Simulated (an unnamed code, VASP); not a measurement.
# TiSeS: VASP beside the unnamed code, part 2 of 2

Wanted: the spread between two codes on one cell, functional and k mesh. The cell is taken from a series of runs on this material, whose earlier steps may have relaxed, scaled, displaced or heated it; both programs get it as it stands.

VASP 6.6.1 and the unnamed code.

So far: The structure; VASP: zone-centre phonons, PBEsol, pair 1.

**3. The unnamed code: zone-centre phonons, PBEsol, pair 1**

Level of this step: the unnamed code beside VASP: Kohn-Sham DFT, plane waves, PBEsol (unnamed code).

The unnamed code runs on its PAW soft_1 files.

The same cell, functional, mesh and smearing now go to the unnamed code, which takes its cutoff from its data sets.

File input.yaml:

```yaml
crystal:
  lattice:
    - [3.4099453813, 0.0, 0.0]
    - [-1.7049726907, 3.0712232986, 0.0]
    - [0.0, 0.0, 30.0]
  atoms:
    - { symbol: Ti, position: [0.0007580722, 0.0015161444, 0.3354196627] }
    - { symbol: S, position: [0.3305540623, 0.6611081246, 0.3790723494] }
    - { symbol: Se, position: [0.6686878654, 0.3373757308, 0.2821746545] }
  periodic: [true, true, false]
kpoints:
  mp_grid: { grid: [15, 15, 1] }
hamiltonian:
  xc: pbesol
  pseudopotentials: { kind: paw, paw: { folder: soft_1 }, xc_functional: pbe }
scf:
  occupations: { method: methfessel_paxton, width: 0.2 }
output:
  eigenvalues: true
phonons:
  method: dfpt
```

Command:

```
$ dft run input.yaml --threads 8 --pin off --max-ram 16384MiB --backend cpu --events-out ev --progress --plain --runs-dir out
```

Numbers of over 12 decimals in the logs are rounded to 6 here.

The program printed:

```text
zone centre: on kpoints.mp_grid the ground state, and the responses unless they are solved on pairs of k-points, stand on 64 of the mesh's 225 k-points, reduced under 2 symmetry operations, with k and −k counted as one. Each operation leaves every solved displacement unchanged or reverses it
Engine: dft, x86_64-unknown-linux-gnu
Pseudopotentials: kind: paw
Pseudopotential: Ti, paw, valence charge 12, recommended cutoff 420 eV (normal), soft_1/Ti.paw
Pseudopotential: S, paw, valence charge 6, recommended cutoff 420 eV (normal), soft_1/S.paw
Pseudopotential: Se, paw, valence charge 16, recommended cutoff 420 eV (normal), soft_1/Se.paw
Functional definition: PBEsol
  exchange = pbesol_x
  correlation = pbesol_c
Crystal: 3 atoms, lattice volume = 314.181 Å³
Basis set: ecut = 420 eV, 6099 PW (Γ), exchange–correlation on 48×48×432 points (8 copies of the dense FFT grid, shifted against one another)
Bands: 21, of which v1, the nominal top of the filled ones, is band 17 counted from 1 (16 counted from 0)
Symmetry: 2 space group operations
k-points: 64 of 225 (time reversal used)
Non-local potential: Ti, projectors of the file, l = 0: 3, l = 1: 2, l = 2: 3, l = 3: 1
Non-local potential: S, projectors of the file, l = 0: 2, l = 1: 2, l = 2: 1
Non-local potential: Se, projectors of the file, l = 0: 2, l = 1: 2, l = 2: 3, l = 3: 1
PAW form: soft (Blöchl's): semilocal exchange-correlation on the pseudo side does not see the compensation charge
PAW frozen core: Ti, regenerated for the run's functional, and the local potential with it (the file was generated under x = pbe(κ = 0.804, μ = 0.219515), c = pbe(β = 0.066725))
PAW frozen core: S, regenerated for the run's functional, and the local potential with it (the file was generated under x = pbe(κ = 0.804, μ = 0.219515), c = pbe(β = 0.066725))
PAW frozen core: Se, regenerated for the run's functional, and the local potential with it (the file was generated under x = pbe(κ = 0.804, μ = 0.219515), c = pbe(β = 0.066725))
PAW one-centre angular grid: Ti, 590 points (default); XC on 64 Gauss nodes
PAW one-centre angular grid: S, 110 points (default); XC on 64 Gauss nodes
PAW one-centre angular grid: Se, 590 points (default); XC on 64 Gauss nodes
Initial density: superposition of atomic densities (neutral atoms: chi_scale 0, normalization atom)
Initial wavefunctions: pseudopotential atomic-orbital guess
Functional: x = pbesol(κ = 0.804, μ = 0.123457), c = pbesol(β = 0.046)
SCF iter   1: F=—  HF=-8787.416651 eV  |F-HF|=—  |Δ(HF+E_count)|=         —  Δρ=2.70e-2  dr2=2.88e0  ethr=3.10e-3  ⟨swp⟩=14.4  Hψ=10836  notcnv=0
preconditioner: auto → LDOS  [insulator: Δε(μ)=0.157 eV  Ē_g=7.567 eV  σ=0.200 eV  W_gap=0.59  n_scr=16 (ndim 8)  ℏωp=8.4 eV  f_vac=0.768  D(μ)=0.20/eV (n_scr^D=2)  ε∞_Penn≈2.2  β→1.0]
SCF iter   2: F=—  HF=-8790.367083 eV  |F-HF|=—  |Δ(HF+E_count)|=    2.95e0  S|Δr|=    0.00e0  Δρ=9.54e-2  dr2=4.35e1  ethr=3.10e-3  ⟨swp⟩=5.0  Hψ=4268  notcnv=0  recentre
SCF iter   3: F=—  HF=-8786.862042 eV  |F-HF|=—  |Δ(HF+E_count)|=    3.51e0  S|Δr|=    0.00e0  Δρ=1.58e-2  dr2=1.02e0  ethr=3.10e-3  ⟨swp⟩=4.6  Hψ=4499  notcnv=0
SCF iter   4: F=—  HF=-8786.693170 eV  |F-HF|=—  |Δ(HF+E_count)|=   1.69e-1  S|Δr|=    0.00e0  Δρ=4.92e-3  dr2=1.19e-1  ethr=3.00e-3  ⟨swp⟩=2.9  Hψ=2383  notcnv=0
SCF iter   5: F=—  HF=-8786.676256 eV  |F-HF|=—  |Δ(HF+E_count)|=   1.69e-2  S|Δr|=    0.00e0  Δρ=1.69e-3  dr2=3.75e-2  ethr=3.50e-4  ⟨swp⟩=2.9  Hψ=2124  notcnv=0
SCF iter   6: F=—  HF=-8786.671951 eV  |F-HF|=—  |Δ(HF+E_count)|=   4.31e-3  S|Δr|=    0.00e0  Δρ=7.16e-4  dr2=2.86e-3  ethr=1.10e-4  ⟨swp⟩=2.9  Hψ=1955  notcnv=0
SCF iter   7: F=—  HF=-8786.671424 eV  |F-HF|=—  |Δ(HF+E_count)|=   5.27e-4  S|Δr|=    0.00e0  Δρ=1.17e-4  dr2=2.22e-4  ethr=8.41e-6  ⟨swp⟩=3.2  Hψ=2395  notcnv=0
SCF iter   8: F=—  HF=-8786.671408 eV  |F-HF|=—  |Δ(HF+E_count)|=   1.56e-5  S|Δr|=    0.00e0  Δρ=4.50e-5  dr2=7.83e-6  ethr=6.53e-7  ⟨swp⟩=2.8  Hψ=2219  notcnv=0
SCF iter   9: F=—  HF=-8786.671410 eV  |F-HF|=—  |Δ(HF+E_count)|=   1.39e-6  S|Δr|=    0.00e0  Δρ=1.34e-5  dr2=1.17e-6  ethr=2.30e-8  ⟨swp⟩=3.4  Hψ=2791  notcnv=0
SCF iter  10: F=—  HF=-8786.671468 eV  |F-HF|=—  |Δ(HF+E_count)|=   5.78e-5  S|Δr|=    0.00e0  Δρ=1.54e-6  dr2=2.74e-8  ethr=3.43e-9  ⟨swp⟩=3.2  Hψ=2679  notcnv=0
SCF iter  11: F=—  HF=-8786.671468 eV  |F-HF|=—  |Δ(HF+E_count)|=   3.68e-8  S|Δr|=    0.00e0  Δρ=5.79e-7  dr2=2.68e-9  ethr=8.06e-11  ⟨swp⟩=2.7  Hψ=2497  notcnv=0
SCF iter  12: F=—  HF=-8786.671468 eV  |F-HF|=—  |Δ(HF+E_count)|=   7.01e-9  S|Δr|=    0.00e0  Δρ=1.35e-7  dr2=7.76e-11  ethr=7.88e-12  ⟨swp⟩=3.5  Hψ=2711  notcnv=0
SCF iter  13: F=-8786.671468 eV  HF=-8786.671468 eV  |F-HF|=1.09e-10  |Δ(HF+E_count)|=   1.59e-9  S|Δr|=    0.00e0  Δρ=2.87e-8  dr2=5.17e-12  ethr=1.00e-12  ⟨swp⟩=14.6  Hψ=10117  notcnv=0
SCF 1 converged in 13 iterations: F = -8786.671468 eV  dr2 = 5.17e-12
  greatest PAW one-centre occupation: 1.000 electrons in one spin orbital (limit 2), on the Se atom at site 2 (counted from 0), in its partial waves of l = 2
DFPT response loops at Γ: preconditioner auto → none (partly filled bands, converged f_vac=0.777); β = 0.50; Broyden in place of MSR1
SCF converged after 13 iterations
Stability not checked: this state was not tested for a lower state beside it, because cold or Methfessel-Paxton smearing, or corrected tetrahedra, fill the levels in a way that the test cannot read (fill_not_monotonic; see scf.lower_state_search)
Free energy (F): -8786.671468 eV
Harris-Foulkes:  -8786.671468 eV  (|F-HF|=1.09e-10)
Internal energy: -8786.674554 eV  (E = F + TS)
E sigma→0 (E₀):  -8786.672239 eV
Entropy (-TS):   0.003086 eV (1.029 meV/atom)
Fermi energy:    -5.465384 eV
Step filling:    the computed levels leave a gap of 0.0005 eV = 0.0 smearing widths at the electron count; against every level under it full and every level over it empty, smearing changes F+E_penalty+E_count by +0.184 meV and its σ→0 estimate by -0.587 meV
--- Per-component energies (eV) ---
  E_band       = -1060.300596
  E_kinetic    = 495.090585
  E_local      = -64756.719036  (includes V_loc(G=0)·N_el)
  E_nonlocal   = -257.457247
  E_hartree    = 32073.527180
  E_xc         = -287.806302
  E_vxc        = -317.792992  (∫ρ·V_xc dr)
  E_paw        = -3694.657046  (= ΣΔE_a)
  E_vpaw       = -370.475859  (= ΣTr[D̂ρ^β])
  E_aug_tail   = -0.000443  (compensation charges beyond the density's cutoff)
  E_ewald      = 27640.137970
  E_core_change = 1.209786  (= ΣΔE_core)
  E_smearing   = 0.003086  (= −TS)
  E_closure    = -0.000000  (closes the sum)
  Σ components = -8786.671468   (vs F -8786.671468, Δ=0.00e0)
--- Band table (eV; the first three rows and the last of 64) ---
  k-point 0: bands = [... 13 lower, -8.1959, -6.9789, -5.3078, -5.2156, -5.0848, -4.9770, -4.4512, -1.9103]
  k-point 1: bands = [... 13 lower, -8.1796, -6.8612, -5.9186, -5.4416, -5.0060, -4.6323, -4.3007, -2.1674]
  k-point 2: bands = [... 13 lower, -8.1372, -6.8642, -6.5810, -5.8139, -5.0227, -4.3046, -4.0773, -2.6073]
  k-point 63: bands = [... 13 lower, -8.6226, -8.3776, -7.8448, -7.2032, -4.7403, -4.1724, -3.8037, -2.8552]
--- Phonons (Γ-DFPT): 9 representative perturbations + reference, on 64 of 225 k-points (Σ response iterations 39) ---
  k mesh reduced under 2 symmetry operations, with k and −k counted as one. Each operation leaves every solved displacement unchanged or reverses it
  ASR residual: 5.287e-5 → 0.000e0 eV/Å²; symmetrization residual: 2.953e-5 eV/Å²
  ASR residual per site (eV/Å²): 5.29e-5 3.67e-5 1.96e-5
  Γ frequencies (cm⁻¹): 0.00 0.00 0.00 127.26 132.67 229.18 232.50 242.22 353.82
  non-analytic LO–TO correction: not included (Born effective charges unavailable; polar crystals: no LO–TO splitting at Γ)
```

It took 52 s on 8 threads of Intel Xeon Platinum 8581C at 2.10GHz (Emerald Rapids), shared host; peak memory 2 GiB.

Reading the cycles: dr2 is the Hartree energy of the density residual (eV), the measure of convergence; HF is the Harris–Foulkes estimate of the energy, which meets the free energy F at convergence.

**4. Side by side**

Known differences besides the potentials themselves: the unnamed code cuts the interaction across the vacuum, VASP repeats the sheet without a dipole correction; the data sets hold 34 valence electrons in the unnamed code (on its PAW soft_1 files) and 24 in VASP; the cutoff is 420 eV in the unnamed code and 500 eV in VASP; the unnamed code makes its cores anew for this functional, VASP keeps those of its PBE data sets. Total energies have different zeros and are not compared.

Compared:

```csv
quantity,unnamed code,VASP,difference
optical mode 1 (cm⁻¹),127.3,128.3,-0.79 %
optical mode 2 (cm⁻¹),132.7,133.6,-0.67 %
optical mode 3 (cm⁻¹),229.2,229.8,-0.25 %
optical mode 4 (cm⁻¹),232.5,233.2,-0.31 %
optical mode 5 (cm⁻¹),242.2,242.5,-0.13 %
optical mode 6 (cm⁻¹),353.8,354.0,-0.04 %
```

Modes are paired by rising frequency, not by their patterns, so a pair may set unlike modes beside each other; they are those without the splitting of longitudinal modes. Where the cell holds vacuum, a pressure given here is an average over it and none of the material.

**5. The unnamed code: zone-centre phonons, PBEsol, pair 2**

Second derivatives magnify differences that forces hide, and they need a tight electronic threshold.

The cell is taken from a series of runs on this material, whose earlier steps may have relaxed, scaled, displaced or heated it; both programs get it as it stands.

input.yaml, the sections that differ from step 3:

```yaml
crystal:
  lattice:
    - [3.5804426503, 0.0, 0.0]
    - [-1.7902213252, 2.9530993257, 0.0]
    - [0.0, 0.0, 30.0]
  atoms:
    - { symbol: Ti, position: [-0.0018494241, -0.0036988482, 0.335465783] }
    - { symbol: S, position: [0.3373151154, 0.6746302307, 0.3788042375] }
    - { symbol: Se, position: [0.6645343088, 0.3290686175, 0.2823966463] }
  periodic: [true, true, false]
# kpoints, hamiltonian, scf, output, phonons: as in step 3
```

The program printed:

```text
[...]
Crystal: 3 atoms, lattice volume = 317.202 Å³
Basis set: ecut = 420 eV, 6181 PW (Γ), exchange–correlation on 48×48×432 points (8 copies of the dense FFT grid, shifted against one another)
Bands: 21, of which v1, the nominal top of the filled ones, is band 17 counted from 1 (16 counted from 0)
Symmetry: 2 space group operations
k-points: 64 of 225 (time reversal used)
[...]
k-point 2: bands = [... 13 lower, -8.4488, -6.6880, -6.4230, -6.2119, -4.9116, -4.4950, -4.1207, -2.5189]
  k-point 63: bands = [... 13 lower, -8.6318, -8.4715, -7.8037, -7.1425, -4.7031, -4.2008, -4.0654, -2.7646]
[...]
ASR residual: 5.786e-5 → 0.000e0 eV/Å²; symmetrization residual: 2.303e-5 eV/Å²
  ASR residual per site (eV/Å²): 5.79e-5 4.53e-5 2.37e-5
  Γ frequencies (cm⁻¹): 0.00 0.00 0.00 125.57 125.77 225.78 229.75 240.40 349.50
[...]
[key lines of the parts left out:]
SCF converged after 14 iterations
Free energy (F): -8786.653449 eV
Fermi energy:    -5.467795 eV
```

Elapsed: 52 s, on 8 threads of Intel Xeon Platinum 8581C at 2.10GHz (Emerald Rapids), shared host; peak memory 1.9 GiB.

**6. VASP: zone-centre phonons, PBEsol, pair 2**

The same cell, functional, mesh and smearing now go to VASP, with its own data sets.

File INCAR:

```
SYSTEM = TiSeS
PREC = Accurate
ENCUT = 500
EDIFF = 1E-08
NELM = 120
ISMEAR = 1
SIGMA = 0.2
LREAL = .FALSE.
ALGO = Normal
GGA = PS
NBANDS = 18
LASPH = .TRUE.
LORBIT = 11
LWAVE = .FALSE.
LCHARG = .FALSE.
ISIF = 2
IBRION = 8
GGA_COMPAT = .FALSE.
NELMDL = -8
KPAR = 2
```

File POSCAR:

```
TiSeS
1.0
    3.5804426503      0.0000000000      0.0000000000
   -1.7902213252      2.9530993257      0.0000000000
    0.0000000000      0.0000000000     30.0000000000
Ti S Se
1 1 1
Direct
    0.9981505759      0.9963011518      0.3354657830
    0.3373151154      0.6746302307      0.3788042375
    0.6645343088      0.3290686175      0.2823966463
```

File KPOINTS:

```
Automatic mesh
0
Gamma
15 15 1
0 0 0
```

Potentials, in the order of the species: Ti_sv, S and Se (PBE family, release 64).

Command:

```
$ mpirun -np 2 vasp_std
```

The program printed:

```text
[banner, memory and clock lines left out]
running    2 mpi-ranks, on    1 nodes
[...]
[... a notice as in an earlier step ...]

 LDA part: xc-table for (Slater+PW92), standard interpolation
 POSCAR, INCAR and KPOINTS ok, starting setup
[...]
entering main loop
       N       E                     dE             d eps       ncg     rms          rms(c)
DAV:   1     0.169218113189E+03    0.16922E+03   -0.10417E+04  2824   0.966E+02
DAV:   2     0.264887314105E+01   -0.16657E+03   -0.16267E+03  3032   0.237E+02
DAV:   3    -0.225382550402E+02   -0.25187E+02   -0.25077E+02  4002   0.855E+01
DAV:   4    -0.236358306781E+02   -0.10976E+01   -0.10952E+01  3190   0.177E+01
[...]
DAV:  32    -0.201985881933E+02   -0.26444E-07    0.21275E-10  1720   0.100E-04    0.510E-05
DAV:  33    -0.201985882105E+02   -0.17280E-07    0.40632E-10  1430   0.581E-05    0.302E-05
DAV:  34    -0.201985882197E+02   -0.91468E-08    0.34638E-10  1628   0.611E-05
   1 F= -.20198588E+02 E0= -.20199562E+02  d E =0.292141E-02
[...]
RMM:  12    -0.748500870527E-01   -0.10420E-06   -0.37027E-07  6276   0.347E-04    0.160E-05
RMM:  13    -0.748500487522E-01    0.38300E-07   -0.60237E-08  6294   0.198E-04    0.921E-06
RMM:  14    -0.748500464325E-01    0.23197E-08   -0.98135E-08  6193   0.121E-04    0.329E-06
 first order change of Fermi-energy   0.16914E+00
 force on displaced ion       3 direction 2 :   0.000  -3.012  -0.562
 Linear response progress:
  Degree of freedom:   9/  9
       N       E                     dE             d eps       ncg     rms          rms(c)
RMM:   1    -0.129889103700E+00   -0.12989E+00   -0.61484E-03  5712   0.151E+00
RMM:   2    -0.123092687958E+00    0.67964E-02   -0.51036E-03  4616   0.382E-01    0.108E-01
RMM:   3    -0.123289005832E+00   -0.19632E-03   -0.91875E-04  4937   0.151E-01    0.828E-02
RMM:   4    -0.123440684898E+00   -0.15168E-03   -0.40735E-04  4896   0.137E-01    0.597E-02
[...]
RMM:  17    -0.123478991644E+00   -0.20529E-07   -0.47092E-08  6032   0.712E-05    0.559E-06
RMM:  18    -0.123479005855E+00   -0.14211E-07   -0.48982E-08  5884   0.493E-05    0.574E-06
RMM:  19    -0.123479010302E+00   -0.44463E-08   -0.33395E-08  5906   0.369E-05    0.699E-06
 first order change of Fermi-energy  -0.35037E+00
 force on displaced ion       3 direction 3 :   0.000  -0.582  -8.934
 Linear response finished
```

OUTCAR, selected parts (step 6):

```text
  Total       -2.0449125     -0.4033283      0.0450015      0.0000000      0.0059706     -0.0000000
  in kB      -10.3287861     -2.0371979      0.2273014      0.0000000      0.0301572     -0.0000000
  external PRESSURE =      -4.0462275 kB  Pullay stress =       0.0000000 kB

 POSITION                                       TOTAL-FORCE (eV/Angst)
 -----------------------------------------------------------------------------------
      1.79022      2.94218     10.06397        -0.000000      0.001134      0.005359
      0.00000      1.99225     11.36413        -0.000000      0.001429      0.019672
      1.79022      0.97177      8.47190         0.000000     -0.002563     -0.025031
 -----------------------------------------------------------------------------------
    total drift:                               -0.000000     -0.000345     -0.000037

[... 1 part as in an earlier step ...]

[... 1 further part left out ...]
```

**7. Differences**

What differs besides the data sets and the points named for the pairs above, as far as they apply: the data sets hold 34 valence electrons in the unnamed code (on its PAW soft_1 files) and 24 in VASP. Total energies have different zeros and are not compared.

The two programs side by side:

```csv
quantity,unnamed code,VASP,difference
optical mode 1 (cm⁻¹),125.6,126.5,-0.74 %
optical mode 2 (cm⁻¹),125.8,126.8,-0.82 %
optical mode 3 (cm⁻¹),225.8,226.3,-0.23 %
optical mode 4 (cm⁻¹),229.8,230.3,-0.26 %
optical mode 5 (cm⁻¹),240.4,240.7,-0.12 %
optical mode 6 (cm⁻¹),349.5,349.6,-0.02 %
```

Modes are paired by rising frequency, not by their patterns, so a pair may set unlike modes beside each other; they are those without the splitting of longitudinal modes. Where the cell holds vacuum, a pressure given here is an average over it and none of the material.

**8. What came out**

| Property | Result |
| --- | --- |
| r.m.s. difference of the optical zone-centre modes, each program's sorted by frequency (zone-centre phonons, PBEsol, pair 1) | 0.68 cm⁻¹ |
| difference in optical mode 1 (zone-centre phonons, PBEsol, pair 1) | -0.8 % |
| r.m.s. difference of the optical zone-centre modes, each program's sorted by frequency (zone-centre phonons, PBEsol, pair 2) | 0.67 cm⁻¹ |
| difference in optical mode 2 (zone-centre phonons, PBEsol, pair 2) | -0.8 % |

**Reading.** The r.m.s. difference of the optical zone-centre modes, each program's sorted by frequency is 0.68 cm⁻¹ (zone-centre phonons, PBEsol, pair 1). The data sets hold unlike numbers of valence electrons (34 in the unnamed code and 24 in VASP), so part of the differences may come from the potentials. Among the rows given in per cent, the largest difference of the zone-centre phonons, PBEsol, pair 1 pair is in optical mode 1, -0.8 %. Among the rows given in per cent, the largest difference of the zone-centre phonons, PBEsol, pair 2 pair is in optical mode 2, -0.8 %. Such differences can come from data sets, numerical settings and the points named under the comparisons, not from the functional's error against experiment.

[Lines on the potential files, build, host, timing and source positions are cut from VASP's logs without a mark.]

[Logs are printed without paths, hosts, clocks, repeated set-up lines and the standing remarks that a program may print on its own settings, such as how far it seeks lower states.]

[Hosts, paths, dates, database ids (printed as entryN), source tags and the programs' standing remarks are cut or masked in the printed files.]

[VASP runs that did not converge can be left out without a line of their own.]
